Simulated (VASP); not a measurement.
# Ca15TlS16 (a cell with a defect) in VASP: single point with LDA

Aim: the single point of Ca15TlS16 (a cell with a defect) with LDA.

All numbers are computed with VASP 6.6.1; they aren't measurements. Logs are shortened: lines on timing, memory, paths and dates and some standing lists are left out, and cuts for length are marked.

**1. The crystal as given**

The cell holds a defect, 32 atoms: a = 9.848 Å, b = 9.848 Å, c = 9.848 Å, α = 109.47°, β = 109.47°, γ = 109.47°.

The cell was built by a generator and needn't be a form met in nature.

**2. Single point, LDA, collinear spin, twin_end start**

Contents of INCAR:

```
SYSTEM = Ca15TlS16
PREC = Accurate ; ENCUT = 520
EDIFF = 1E-7 ; ISMEAR = -1
SIGMA = 0.01 ; LREAL = Auto
LASPH = .True. ; NELM = 150
ALGO = Normal ; ISIF = 2
LWAVE = .False. ; LCHARG = .False.
ISPIN = 2 ; MAGMOM = 0.23 0.03 0.03 0.03 0.03 0.03 0.03 0.03 0.03 0.03 0.03 0.03 0.03 0.03 0.03 0.03 0 0.09 0 0.09 0.09 0.09 0.01 0.01 0 0.01 0 0.01 0.09 0.01 0.01 0.09
LORBIT = 11 ; NUPDOWN = 2.0
GGA = CA ; NELECT = 260.0
NBANDS = 156 ; KPAR = 2
NCORE = 2
```

Contents of KPOINTS:

```
Automatic mesh
0
Gamma
  2 2 2
  0 0 0
```

Contents of POSCAR:

```
Ca15TlS16
1.0
   -5.6860000000      5.6860000000      5.6860000000
    5.6860000000     -5.6860000000      5.6860000000
    5.6860000000      5.6860000000     -5.6860000000
Tl Ca S
1 15 16
Direct
    0.0000000000      0.0000000000      0.0000000000
    0.2495564573      0.2495564573      0.4991129146
    0.5000000000      0.5000000000      0.0000000000
    0.7504435427      0.7504435427      0.5008870854
    0.2495564573      0.4991129146      0.2495564573
    0.5008870854      0.7504435427      0.7504435427
    0.7504435427      0.0000000000      0.2495564573
    0.0000000000      0.2495564573      0.7504435427
    0.5000000000      0.0000000000      0.5000000000
    0.7504435427      0.2495564573      0.0000000000
    0.0000000000      0.5000000000      0.5000000000
    0.2495564573      0.7504435427      0.0000000000
    0.7504435427      0.5008870854      0.7504435427
    0.0000000000      0.7504435427      0.2495564573
    0.2495564573      0.0000000000      0.7504435427
    0.4991129146      0.2495564573      0.2495564573
    0.5000000000      0.5000000000      0.5000000000
    0.7369926166      0.7369926166      0.0000000000
    0.0000000000      0.0000000000      0.5000000000
    0.2630073834      0.2630073834      0.0000000000
    0.7369926166      0.0000000000      0.7369926166
    0.0000000000      0.2630073834      0.2630073834
    0.2500000000      0.5000000000      0.7500000000
    0.5000000000      0.7500000000      0.2500000000
    0.0000000000      0.5000000000      0.0000000000
    0.2500000000      0.7500000000      0.5000000000
    0.5000000000      0.0000000000      0.0000000000
    0.7500000000      0.2500000000      0.5000000000
    0.2630073834      0.0000000000      0.2630073834
    0.5000000000      0.2500000000      0.7500000000
    0.7500000000      0.5000000000      0.2500000000
    0.0000000000      0.7369926166      0.7369926166
```

Potentials or basis: VASP PAW LDA potentials, release 64 (Tl_d, Ca_sv, S).

On the command line:

```sh
> cat potpaw_LDA.64/Tl_d/POTCAR potpaw_LDA.64/Ca_sv/POTCAR potpaw_LDA.64/S/POTCAR > POTCAR
> mpirun -np 4 vasp_std > vasp.out
```

OUTCAR:

```text
SYSTEM = Ca15TlS16
   PREC = Accurate
   ENCUT = 520
   EDIFF = 1E-7
   ISMEAR = -1
   LREAL = Auto
   LASPH = .True.
   NELM = 150
   ISIF = 2
   ISPIN = 2
   LORBIT = 11
   NUPDOWN = 2.0
   GGA = CA
   NELECT = 260.0

 ion  position               nearest neighbor table
   1  0.000  0.000  0.000-  18 2.99  20 2.99  21 2.99  22 2.99  29 2.99  32 2.99
   2  0.250  0.250  0.499-  22 2.84  29 2.84  17 2.84  19 2.84  23 2.85  30 2.85
   3  0.500  0.500  0.000-  18 2.70  20 2.70  23 2.84  24 2.84  30 2.84  31 2.84
   4  0.750  0.750  0.501-  21 2.84  32 2.84  17 2.84  19 2.84  31 2.85  24 2.85
   5  0.250  0.499  0.250-  20 2.84  22 2.84  17 2.84  25 2.84  24 2.85  26 2.85
   6  0.501  0.750  0.750-  18 2.84  21 2.84  17 2.84  27 2.84  26 2.85  23 2.85
[... 24 lines left out ...]
  31  0.750  0.500  0.250-   3 2.84  11 2.84  10 2.85  14 2.85   4 2.85  16 2.85
  32  0.000  0.737  0.737-  11 2.70   4 2.84  13 2.84  12 2.84  15 2.84   1 2.99

  LATTYP: Found a body centered cubic cell.
 ALAT       =    11.3720000000

  Lattice vectors:

 A1 = (  -5.6860000000,   5.6860000000,   5.6860000000)
 A2 = (   5.6860000000,  -5.6860000000,   5.6860000000)
 A3 = (   5.6860000000,   5.6860000000,  -5.6860000000)

Analysis of symmetry for initial positions (statically):
=====================================================================
 Subroutine PRICEL returns:
 Original cell was already a primitive cell.

 Routine SETGRP: Setting up the symmetry group for a
 body centered cubic supercell.

 Subroutine GETGRP returns: Found 48 space group operations
 (whereof 48 operations were pure point group operations)
 out of a pool of 48 trial point group operations.

The static configuration has the point symmetry O_h .

Analysis of symmetry for dynamics (positions and initial velocities):
=====================================================================
 Subroutine PRICEL returns:
 Original cell was already a primitive cell.

 Routine SETGRP: Setting up the symmetry group for a
 body centered cubic supercell.

 Subroutine GETGRP returns: Found 48 space group operations
 (whereof 48 operations were pure point group operations)
 out of a pool of 48 trial point group operations.

The dynamic configuration has the point symmetry O_h .

Analysis of structural, dynamic, and magnetic symmetry:
=====================================================================
 Subroutine PRICEL returns:
 Original cell was already a primitive cell.

 Routine SETGRP: Setting up the symmetry group for a
 body centered cubic supercell.

 Subroutine GETGRP returns: Found 48 space group operations
 (whereof 48 operations were pure point group operations)
 out of a pool of 48 trial point group operations.

The overall configuration has the point symmetry O_h .

 Subroutine INISYM returns: Found 48 space group operations
 (whereof 48 operations are pure point group operations),
 and found     1 'primitive' translations

----------------------------------------------------------------------------------------

                                     Primitive cell

  volume of cell :     735.3271

  direct lattice vectors                    reciprocal lattice vectors
    -5.686000000  5.686000000  5.686000000     0.000000000  0.087935280  0.087935280
     5.686000000 -5.686000000  5.686000000     0.087935280  0.000000000  0.087935280
     5.686000000  5.686000000 -5.686000000     0.087935280  0.087935280  0.000000000

  length of vectors
     9.848440892  9.848440892  9.848440892     0.124359265  0.124359265  0.124359265

  position of ions in fractional coordinates (direct lattice)
     0.000000000  0.000000000  0.000000000
     0.249556457  0.249556457  0.499112915
     0.500000000  0.500000000  0.000000000
     0.750443543  0.750443543  0.500887085
     0.249556457  0.499112915  0.249556457
     0.500887085  0.750443543  0.750443543
[... 24 lines left out ...]
     0.750000000  0.500000000  0.250000000
     0.000000000  0.736992617  0.736992617

  ion indices of the primitive-cell ions
   primitive index   ion index
                 1           1
                 2           2
                 3           3
                 4           4
                 5           5
                 6           6
[... 24 lines left out ...]
                31          31
                32          32

[... 22 lines left out ...]
 ===========================================

 Found      3 irreducible k-points:

 Following reciprocal coordinates:
            Coordinates               Weight
  0.000000  0.000000  0.000000      1.000000
  0.500000  0.000000  0.000000      6.000000
  0.500000  0.500000  0.500000      1.000000
   k-points           NKPTS =      3   k-points in BZ     NKDIM =      3   number of bands    NBANDS=    156
   number of dos      NEDOS =    301   number of ions     NIONS =     32
   total plane-waves  NPLWV = 512000
   dimension x,y,z NGX =    80 NGY =   80 NGZ =   80
   dimension x,y,z NGXF=   160 NGYF=  160 NGZF=  160
   ions per type =               1  15  16
   NGX,Y,Z   is equivalent  to a cutoff of  13.50, 13.50, 13.50 a.u.
   NGXF,Y,Z  is equivalent  to a cutoff of  27.01, 27.01, 27.01 a.u.
 SYSTEM =  Ca15TlS16
   PREC   = accura    normal or accurate (medium, high low for compatibility)
   ISTART =      0    job   : 0-new  1-cont  2-samecut
   ICHARG =      2    charge: 1-file 2-atom 10-const
   ISPIN  =      2    spin polarized calculation?
   LNONCOLLINEAR =      F non collinear calculations
   LSORBIT =      F    spin-orbit coupling
   LASPH  =      T    aspherical Exc in radial PAW
   ENCUT  =  520.0 eV  38.22 Ry    6.18 a.u.  18.31 18.31 18.31*2*pi/ulx,y,z
   NELM   =    150;   NELMIN=  2; NELMDL= -5     # of ELM steps
   EDIFF  = 0.1E-06   stopping-criterion for ELM
   LREAL  =      T    real-space projection
   EDIFFG = 0.1E-05   stopping-criterion for IOM
   NSW    =      0    number of steps for IOM
   IBRION =     -1    ionic relax: 0-MD 1-quasi-New 2-CG
   NFREE  =      0    steps in history (QN), initial steepest desc. (CG)
   ISIF   =      2    stress and relaxation
   ISYM   =      2    0-nonsym 1-usesym 2-fastsym
   POTIM  = 0.5000    time-step for ionic-motion
   TEBEG  =    0.0;   TEEND  =   0.0 temperature during run
   PSTRESS=    0.0 pullay stress
   NELECT =     260.0000    total number of electrons
   NUPDOWN=       2.0000    fix difference up-down
   EMIN   =  10.00;   EMAX   =-10.00  energy-range for DOS
   EFERMI =   0.00;   METHOD = LEGACY
   ISMEAR =    -1;   SIGMA  =   0.01  broadening in eV -4-tet -1-fermi 0-gaus
   EFERMI_NEDOS =   21; number of points for ismear=-14 and -15
   IALGO  =     38    algorithm
   IMIX   =      4    mixing-type and parameters
     AMIX     =   0.40;   BMIX     =  1.00
     AMIX_MAG =   1.60;   BMIX_MAG =  1.00
  volume/ion in A,a.u.               =      22.98       155.07
  Fermi-wavevector in a.u.,A,eV,Ry     =   1.157637  2.187617 18.233489  1.340124
  Thomas-Fermi vector in A             =   2.294247
   LORBIT       =     11    0 simple, 1 ext, 2 COOP (PROOUT), +10 PAW based schemes
   GGA     = CA    functional components
   LHFCALC =     F    Hartree Fock is set to
   AEXX    =    0.0000 exact exchange contribution
   IVDW    =     0    specifies the selected vdW correction
   LEPSILON=     F    determine dielectric tensor
   LRPA    =     F    only Hartree local field effects (RPA)
 spin polarized calculation
  energy-cutoff  :      520.00
  volume of cell :      735.33
 maximum number of plane-waves:     19861
 NGX is ok and might be reduce to    80
   NGX = 37   NGY = 37   NGZ = 37

 number of electron     260.0000005 magnetization       2.0000552

 Free energy of the ion-electron system (eV)
  ---------------------------------------------------
  ext. energy  EPLUGINS =         0.00000000
  ---------------------------------------------------
  free energy    TOTEN  =      -172.82416779 eV

  energy without entropy =     -172.81918821  energy(sigma->0) =     -172.82167800

 E-fermi :   2.7560     XC(G=0):  -9.7959

 val. band max:        5.5999753624   @ k =   0.5000   0.5000   0.5000
 cond. band min:       2.7992411909   @ k =   0.0000   0.0000   0.0000
 fundamental gap:     -2.8007341715
 Fermi energy:         5.7882868163

 spin component 1

 k-point     1 :       0.0000    0.0000    0.0000
  band No.  band energies     occupation
      1     -35.9602      1.00000
      2     -35.9515      1.00000
      3     -35.9515      1.00000
      4     -35.9515      1.00000
      5     -35.9514      1.00000
      6     -35.9514      1.00000
[... 424 lines left out ...]
    141       7.4215      0.00000
    142       7.4216      0.00000
 Fermi energy:         2.7559842098

 spin component 2

 k-point     1 :       0.0000    0.0000    0.0000
  band No.  band energies     occupation
      1     -35.9392      1.00000
      2     -35.9305      1.00000
      3     -35.9305      1.00000
      4     -35.9305      1.00000
      5     -35.9304      1.00000
      6     -35.9304      1.00000
[... 424 lines left out ...]
    141       7.4704      0.00000
    142       7.4705      0.00000
 [bands above 142 left out]

------------------------ aborting loop because EDIFF is reached ----------------------------------------

  FORCE on cell =-STRESS in cart. coord.  units (eV):
  Direction    XX          YY          ZZ          XY          YZ          ZX
  --------------------------------------------------------------------------------------
  -------------------------------------------------------------------------------------
  Total       -8.3314500     -8.3314500     -8.3314500      0.0000000      0.0000000      0.0000000
  in kB      -18.1530924    -18.1530924    -18.1530924      0.0000000      0.0000000      0.0000000
  external PRESSURE =     -18.1530924 kB  Pullay stress =       0.0000000 kB

 VOLUME and BASIS-vectors are now :
 -----------------------------------------------------------------------------
  energy-cutoff  :      520.00
  volume of cell :      735.33
      direct lattice vectors                 reciprocal lattice vectors
    -5.686000000  5.686000000  5.686000000     0.000000000  0.087935280  0.087935280
     5.686000000 -5.686000000  5.686000000     0.087935280  0.000000000  0.087935280
     5.686000000  5.686000000 -5.686000000     0.087935280  0.087935280  0.000000000

 POSITION                                       TOTAL-FORCE (eV/Angst)
 -----------------------------------------------------------------------------------
      0.00000      0.00000      0.00000         0.000000     -0.000000      0.000000
      2.83796      2.83796      0.00000         0.124096      0.124096      0.000000
      0.00000      0.00000      5.68600         0.000000     -0.000000      0.000000
      2.84804      2.84804      5.68600        -0.124096     -0.124096      0.000000
      2.83796      0.00000      2.83796         0.124096     -0.000000      0.124096
      5.68600      2.84804      2.84804         0.000000     -0.124096     -0.124096
[... 24 lines left out ...]
      0.00000      2.84300      5.68600         0.000000     -0.000000      0.000000
      8.38108      0.00000      0.00000         0.636073     -0.000000      0.000000
 -----------------------------------------------------------------------------------
    total drift:                                0.000000      0.000000     -0.000000

  FREE ENERGIE OF THE ION-ELECTRON SYSTEM (eV)
  ---------------------------------------------------
  free  energy   TOTEN  =      -172.8241677886 eV

  energy  without entropy=     -172.8191882087  energy(sigma->0) =     -172.82167800

 total charge

# of ion       s       p       d       tot
------------------------------------------
    1        1.130   0.315   9.686  11.132
    2        2.033   5.848   0.275   8.156
    3        2.038   5.854   0.293   8.185
    4        2.033   5.848   0.275   8.156
    5        2.033   5.848   0.275   8.156
    6        2.033   5.848   0.275   8.156
[... 24 lines left out ...]
   31        1.314   2.453   0.000   3.768
   32        1.324   2.435   0.000   3.759
--------------------------------------------------
tot         52.722 127.195  13.866 193.783

 magnetization (x)

# of ion       s       p       d       tot
------------------------------------------
    1        0.224   0.001   0.003   0.228
    2        0.000   0.000   0.027   0.027
    3        0.001   0.004   0.022   0.027
    4        0.000   0.000   0.027   0.027
    5        0.000   0.000   0.027   0.027
    6        0.000   0.000   0.027   0.027
[... 24 lines left out ...]
   31       -0.000   0.001   0.000   0.001
   32        0.003   0.058   0.000   0.061
--------------------------------------------------
tot          0.243   0.359   0.389   0.991
```

It took 15 min on 4 MPI ranks of AMD EPYC 7R43 (Zen 3), shared host; peak memory 0.62 GiB.

Results:

```
Free energy                                           : -172.8242 eV
Largest force                                         : 0.636 eV/Å
Net moment                                            : 2.00 μB per cell
Site moments                                          : Tl +0.23; Ca +0.03; S -0.00, +0.06, +0.00 μB
Valence electrons inside the program's atomic spheres : Tl 11.13; Ca 8.16, 8.19; S 3.77, 3.76
```

Forces in eV/Å, atoms in the order of the input:
```
Tl   0.000  0.000  0.000
Ca   0.124  0.124  0.000
Ca   0.000  0.000  0.000
Ca  -0.124 -0.124  0.000
Ca   0.124  0.000  0.124
Ca   0.000 -0.124 -0.124
Ca   0.124  0.000 -0.124
Ca   0.000 -0.124  0.124
Ca   0.000  0.000  0.000
Ca   0.124 -0.124  0.000
Ca   0.000  0.000  0.000
Ca  -0.124  0.124  0.000
Ca  -0.124  0.000 -0.124
Ca   0.000  0.124 -0.124
Ca  -0.124  0.000  0.124
Ca   0.000  0.124  0.124
S    0.000  0.000  0.000
S    0.000  0.000  0.636
S    0.000  0.000  0.000
S    0.000  0.000 -0.636
S    0.000  0.636  0.000
S   -0.636  0.000  0.000
S    0.000  0.000  0.000
S    0.000  0.000  0.000
S    0.000  0.000  0.000
S    0.000  0.000  0.000
S    0.000  0.000  0.000
S    0.000  0.000  0.000
S    0.000 -0.636  0.000
S    0.000  0.000  0.000
S    0.000  0.000  0.000
S    0.636  0.000  0.000
```

Caveat: the k mesh is coarse (spacing up to 0.39 Å⁻¹), so the values aren't converged; the cell carries a net charge on a neutralising background, which shifts energy and pressure; the cell is charged against a uniform background, so pressure and absolute levels hang on convention; the total moment is fixed, so each spin has its own Fermi level.
